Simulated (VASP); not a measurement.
Here is the system:

```
MoSe2
1.0
    1.66063     0.95877     6.69483
   -1.66063     0.95877     6.69483
    0.00000    -1.91753     6.69483
Mo Se
1 2
Direct
  0.66679   0.66679   0.66679
  0.41583   0.41583   0.41583
  0.25105   0.25105   0.25105
```

The numbers are results of r2SCAN meta-GGA, VASP's PBE PAW potentials (set 64) (plane waves; VASP), not measurements. Settings: 400 eV cut-off, 9×9×9 Γ-centred mesh, tetrahedra with Blöchl corrections, potentials Mo_sv Se.

Q: Give the energies of bands 7 to 16 at the high-symmetry points, in eV from the valence-band maximum.

A: 
| band | Γ | T | H2 | L | S0 | F |
|---|---|---|---|---|---|---|
| 7 | -6.42 | -5.57 | -5.59 | -6.28 | -5.59 | -6.18 |
| 8 | -2.68 | -3.14 | -5.10 | -5.22 | -5.08 | -5.36 |
| 9 | -2.68 | -2.69 | -4.44 | -4.50 | -4.48 | -4.23 |
| 10 | -1.67 | -2.69 | -3.98 | -3.35 | -3.98 | -3.30 |
| 11 | -1.67 | -1.65 | -3.46 | -2.12 | -3.42 | -2.58 |
| 12 | -1.10 | -1.65 | -2.55 | -1.15 | -2.58 | -1.27 |
| 13 | -0.92 | 0.00 | -0.38 | -1.12 | -0.37 | -1.01 |
| 14 | 2.57 | 2.65 | 1.18 | 1.64 | 1.16 | 1.60 |
| 15 | 2.57 | 2.65 | 2.39 | 1.99 | 2.39 | 2.10 |
| 16 | 2.91 | 2.81 | 2.95 | 3.68 | 2.94 | 3.24 |

The gap is indirect, 1.13 eV, from the valence maximum at T to the conduction minimum at Γ-S0 at 0.57.

The structure comes from a computed database's MoSe2 entry (R3m); how it stands against other phases isn't given here. It was relaxed first.
